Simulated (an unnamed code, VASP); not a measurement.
## Hf2CS2 (Hf2CS2 MXene, 3 layers, AB) in two plane-wave programs

Aim: how closely do two programs agree when they are given the same cell, functional and k mesh? The structure shown is the start of the unnamed-code relaxation below; VASP solves that cell, so the two are compared at the walk's first step.

Method: plane waves, with VASP 6.6.1 beside it; PBE with D4, in the unnamed code.

### Step 1. The structure

The cell holds 15 atoms: 6 S, 6 Hf and 3 C. Cell: a = 3.289 Å, b = 3.289 Å, c = 80.361 Å, α = 90.0°, β = 90.0°, γ = 120.0°. Vacuum lies along c.

### Step 2. The unnamed code: relaxation, PBE with D4

The unnamed code runs on its default PAW (the set named soft_2) files.

The two programs are compared at the cell with which this relaxation starts, whose forces are those of its first step.

input.yaml reads:

```yaml
crystal:
  lattice:
    - [3.289, 0.0, 0.0]
    - [-1.6445, 2.848357553, 0.0]
    - [0.0, 0.0, 80.3608955895]
  atoms:
    - { symbol: S, position: [0.3333333333, 0.6666666667, 0.3465615931] }
    - { symbol: Hf, position: [0.6666666667, 0.3333333333, 0.3691148197] }
    - { symbol: C, position: [0.0, 0.0, 0.3852638654] }
    - { symbol: Hf, position: [0.3333333333, 0.6666666667, 0.4014129111] }
    - { symbol: S, position: [0.6666666667, 0.3333333333, 0.4239661377] }
    - { symbol: S, position: [0.6666666667, 0.3333333333, 0.4612977277] }
    - { symbol: Hf, position: [0.0, 0.0, 0.4838509543] }
    - { symbol: C, position: [0.3333333333, 0.6666666667, 0.5] }
    - { symbol: Hf, position: [0.6666666667, 0.3333333333, 0.5161490457] }
    - { symbol: S, position: [0.0, 0.0, 0.5387022723] }
    - { symbol: S, position: [0.3333333333, 0.6666666667, 0.5760338623] }
    - { symbol: Hf, position: [0.6666666667, 0.3333333333, 0.5985870889] }
    - { symbol: C, position: [0.0, 0.0, 0.6147361346] }
    - { symbol: Hf, position: [0.3333333333, 0.6666666667, 0.6308851803] }
    - { symbol: S, position: [0.6666666667, 0.3333333333, 0.6534384069] }
  periodic: [true, true, false]
kpoints:
  mp_grid: { grid: [10, 10, 1] }
hamiltonian:
  xc: pbe
  dispersion: d4
scf:
  occupations: { method: fermi_dirac, width: 0.05 }
  convergence: { dr2_threshold: 1.0e-09 }
relax:
  f_tol: 0.015
  max_steps: 90
  cell: {}
output:
  write_potential: true
  write_density: true
  volumetric_format: npy
```

The run is started by

```bash
$ dft run input.yaml --threads 4 --pin off --max-ram 6144MiB --backend cpu --events-out ev --progress --plain --runs-dir out
```

Numbers of over 12 decimals in the logs are rounded to 6 here.

Log:

```text
Warning: relax.cell: scf.convergence.dr2_threshold = 1e-9 eV is looser than the 1.24856655893e-10 eV advised for a relaxation that steers and ends on the stress (1e-10 eV for each atom of the cell: 15, times the square of relax.cell.stress_2d_tol = 0.05 N/m over 34.7 Å (the atoms' height at the walk's start and 5 Å past either face), 1.443e-2 GPa, over a crystal's default 0.05). What an SCF threshold leaves in a stress goes as its square root, and in the free energy as the threshold itself, and one threshold admits the most on a small cell: [figures from the program's tests cut] Set scf.convergence.dr2_threshold to 1.24856655893e-10 eV or tighter. [rest of the remark cut]
Engine: dft, aarch64-unknown-linux-gnu
Pseudopotentials: kind: paw
Pseudopotential: S, paw, valence charge 6, recommended cutoff 420 eV (normal), S.paw
Pseudopotential: Hf, paw, valence charge 26, recommended cutoff 420 eV (normal), Hf.paw
Pseudopotential: C, paw, valence charge 4, recommended cutoff 420 eV (normal), C.paw
Functional definition: PBE
  parameter kappa = 0.804
  parameter beta = 0.066725
  exchange = pbe_x(kappa = kappa, mu = beta*pi^2/3)
  correlation = pbe_c(beta = beta)
Crystal: 15 atoms, lattice volume = 752.841 Å³
Basis set: ecut = 420 eV, 14981 PW (Γ), exchange–correlation on 48×48×1080 points (8 copies of the dense FFT grid, shifted against one another)
Bands: 123, of which v1, the nominal top of the filled ones, is band 102 counted from 1 (101 counted from 0)
Symmetry: 6 space group operations
Space group: P3m1 (ITA 156), of the structure as read, at distance tolerance 9.1e-5 Å
k-points: 14 of 100 (time reversal used)
Non-local potential: S, projectors of the file, l = 0: 2, l = 1: 2, l = 2: 2
Non-local potential: Hf, projectors of the file, l = 0: 3, l = 1: 2, l = 2: 2, l = 3: 3
Non-local potential: C, projectors of the file, l = 0: 2, l = 1: 2, l = 2: 1
PAW form: soft (Blöchl's): semilocal exchange-correlation on the pseudo side does not see the compensation charge
PAW one-centre angular grid: S, 110 points (default); XC on 64 Gauss nodes
PAW one-centre angular grid: Hf, 590 points (default); XC on 64 Gauss nodes
PAW one-centre angular grid: C, 110 points (default); XC on 64 Gauss nodes
Initial density: superposition of atomic densities (neutral atoms: chi_scale 0, normalization atom), corrected by the library's trained network
Initial wavefunctions: pseudopotential atomic-orbital guess
Functional: x = pbe(κ = 0.804, μ = 0.219515), c = pbe(β = 0.066725)
SCF iter   1: F=—  HF=-100513.469234 eV  |F-HF|=—  |Δ(HF+E_count)|=         —  Δρ=2.30e-3  dr2=1.70e-1  ethr=1.77e-3  ⟨swp⟩=10.9  Hψ=10106  notcnv=0  defer=101
preconditioner: auto → LDOS  [metal: Δε(μ)=0.025 eV  Ē_g=16.178 eV  σ=0.050 eV  W_gap=0.12  n_scr=56 (ndim 8)  ℏωp=18.8 eV  f_vac=0.654  D(μ)=4.63/eV (n_scr^D=26)  β→1.0]
SCF iter   2: F=—  HF=-100513.478749 eV  |F-HF|=—  |Δ(HF+E_count)|=   9.51e-3  Δρ=2.25e-3  dr2=7.68e-2  ethr=8.32e-5  ⟨swp⟩=3.7  Hψ=4289  notcnv=0  defer=172
SCF iter   3: F=—  HF=-100513.460827 eV  |F-HF|=—  |Δ(HF+E_count)|=   1.79e-2  Δρ=3.96e-4  dr2=4.02e-3  ethr=3.77e-5  ⟨swp⟩=3.4  Hψ=3838  notcnv=0  defer=172
SCF iter   4: F=—  HF=-100513.460356 eV  |F-HF|=—  |Δ(HF+E_count)|=   4.71e-4  Δρ=1.14e-4  dr2=3.64e-4  ethr=1.97e-6  ⟨swp⟩=3.9  Hψ=4060  notcnv=0  defer=172
SCF iter   5: F=—  HF=-100513.460396 eV  |F-HF|=—  |Δ(HF+E_count)|=   3.98e-5  Δρ=3.18e-5  dr2=1.64e-5  ethr=1.79e-7  ⟨swp⟩=3.0  Hψ=3594  notcnv=0  defer=172
SCF iter   6: F=—  HF=-100513.460368 eV  |F-HF|=—  |Δ(HF+E_count)|=   2.82e-5  Δρ=9.90e-6  dr2=1.21e-6  ethr=8.02e-9  ⟨swp⟩=3.4  Hψ=4226  notcnv=0  defer=172
SCF iter   7: F=—  HF=-100513.460369 eV  |F-HF|=—  |Δ(HF+E_count)|=   9.46e-7  Δρ=3.16e-6  dr2=9.43e-8  ethr=5.91e-10  ⟨swp⟩=3.6  Hψ=4299  notcnv=0  defer=172
SCF iter   8: F=—  HF=-100513.460369 eV  |F-HF|=—  |Δ(HF+E_count)|=   2.04e-7  Δρ=1.03e-6  dr2=9.00e-9  ethr=4.62e-11  ⟨swp⟩=3.1  Hψ=4093  notcnv=0  defer=172
SCF iter   9: F=-100513.460369 eV  HF=-100513.460369 eV  |F-HF|=3.70e-9  |Δ(HF+E_count)|=   4.30e-8  Δρ=2.70e-7  dr2=8.53e-10  ethr=1.00e-12  ⟨swp⟩=14.5  Hψ=19231  notcnv=0
SCF 1 converged in 9 iterations: F = -100513.460369 eV  dr2 = 8.53e-10
  greatest PAW one-centre occupation: 0.998 electrons in one spin orbital (limit 2), on the Hf atom at site 13 (counted from 0), in its partial waves of l = 0
[...]
Harris-Foulkes:  -100515.332443 eV  (|F-HF|=4.80e-10)
Internal energy: -100515.305299 eV  (E = F + TS)
E sigma→0 (E₀):  -100515.318871 eV
Entropy (-TS):   -0.027144 eV (-1.810 meV/atom)
Fermi energy:    -6.174459 eV
--- Per-component energies (eV) ---
  E_band       = -4386.585796
  E_kinetic    = 3439.941356
  E_local      = -4362717.439813  (includes V_loc(G=0)·N_el)
  E_nonlocal   = -7211.226892
  E_hartree    = 2177956.943661
  E_xc         = -2530.003615
  E_vxc        = -2304.605007  (∫ρ·V_xc dr)
  E_paw        = -45462.844317  (= ΣΔE_a)
  E_vpaw       = 8492.863231  (= ΣTr[D̂ρ^β])
  E_aug_tail   = 0.000021  (compensation charges beyond the density's cutoff)
  E_ewald      = 2136013.105181
  E_disp       = -3.780882  (pairwise vdW)
  E_smearing   = -0.027144  (= −TS)
  E_closure    = 0.000000  (closes the sum)
  Σ components = -100515.332443   (vs F -100515.332443, Δ=0.00e0)
--- Forces (eV/Å), atoms counted from 1 ---
  atom   1  S     -0.00000000     0.00000000     0.00102393
  atom   2  Hf     0.00000000    -0.00000000    -0.00096939
  atom   3  C      0.00000000    -0.00000000    -0.00127291
  atom   4  Hf    -0.00000000     0.00000000     0.00155204
  atom   5  S      0.00000000    -0.00000000    -0.00011997
  atom   6  S     -0.00000000     0.00000000    -0.00070312
  atom   7  Hf     0.00000000    -0.00000000    -0.00032178
  atom   8  C      0.00000000    -0.00000000     0.00414237
  atom   9  Hf    -0.00000000     0.00000000     0.00052465
  atom  10  S      0.00000000    -0.00000000    -0.00433137
  atom  11  S     -0.00000000     0.00000000    -0.00023187
  atom  12  Hf     0.00000000    -0.00000000     0.00076400
  atom  13  C     -0.00000000     0.00000000     0.00027343
  atom  14  Hf    -0.00000000     0.00000000     0.00095497
  atom  15  S      0.00000000    -0.00000000    -0.00129098
  max |Σ_I F_I| component: 6.00e-6 eV/Å
--- 2D stress c σ (N/m, compression-positive) ---
       -0.035477      -0.000000       0.000000
        0.000000      -0.035477       0.000000
        0.000000       0.000000      -0.000000
  P = ½ c Tr σ = -0.0355 N/m
--- Band table (eV; the first three rows and the last of 14) ---
  k-point 0: bands = [... 98 lower, -5.6971, -5.6971, -5.6717, -5.6717, -4.5825, -4.5825, -4.5456, -4.5456, ... 17 higher]
  k-point 1: bands = [... 98 lower, -6.2427, -6.1565, -6.1378, -6.1106, -4.7657, -4.7115, -4.6911, -4.1311, ... 17 higher]
  k-point 2: bands = [... 98 lower, -6.6820, -6.6813, -6.6655, -6.4832, -5.4265, -5.3415, -5.2748, -3.5216, ... 17 higher]
  k-point 13: bands = [... 98 lower, -8.2280, -8.1686, -8.0587, -7.8044, -3.7419, -3.6925, -3.6021, -3.5857, ... 17 higher]
  the weakly bound empty levels are not read free of the cell's end (no_gap_told)
--- Relaxed structure (11 steps of the walk, 10 accepted, 2 SCFs on fresh bases) ---
  F+E_penalty+E_count = -100515.33244324 eV   max|allowed force component| = 4.331e-3 eV/Å   (the final SCF, on the basis selected at the relaxed cell)
  cell:  # Å, volume = 812.4104 Å³
    - [3.416646, 0.0, 0]
    - [-1.708323, 2.958903, 0]
    - [0, 0, 80.3608955895]
  atoms:
    - { symbol: S, position: [0.333333, 0.666667, 0.353856] }
    - { symbol: Hf, position: [0.666667, 0.333333, 0.373231] }
    - { symbol: C, position: [-2.369281839887089e-18, -1.396436878936287e-17, 0.389612] }
    - { symbol: Hf, position: [0.333333, 0.666667, 0.405968] }
    - { symbol: S, position: [0.666667, 0.333333, 0.425323] }
    - { symbol: S, position: [0.666667, 0.333333, 0.466608] }
    - { symbol: Hf, position: [-1.0766720292674128e-17, -1.63636369187306e-17, 0.485901] }
    - { symbol: C, position: [0.333333, 0.666667, 0.502263] }
    - { symbol: Hf, position: [0.666667, 0.333333, 0.518603] }
    - { symbol: S, position: [-2.1110135450323426e-17, -1.9318898392344693e-17, 0.537922] }
    - { symbol: S, position: [0.333333, 0.666667, 0.572432] }
    - { symbol: Hf, position: [0.666667, 0.333333, 0.591790] }
    - { symbol: C, position: [-4.2418674845339825e-17, -2.5407052505206516e-17, 0.608124] }
    - { symbol: Hf, position: [0.333333, 0.666667, 0.624503] }
    - { symbol: S, position: [0.666667, 0.333333, 0.643865] }
```

Elapsed: 13 min, on 4 threads of Arm Neoverse V1, shared host; peak memory 2.6 GiB.

(Part 1 of 2 ends here.)

[Lines on the potential files, build, host, timing and source positions are cut from VASP's logs without a mark.]

[Logs are printed without paths, hosts, clocks, repeated set-up lines and the standing remarks that a program may print on its own settings, such as how far it seeks lower states.]

[Hosts, paths, dates, database ids (printed as entryN), source tags and the programs' standing remarks are cut or masked in the printed files.]

[VASP runs that did not converge can be left out without a line of their own.]
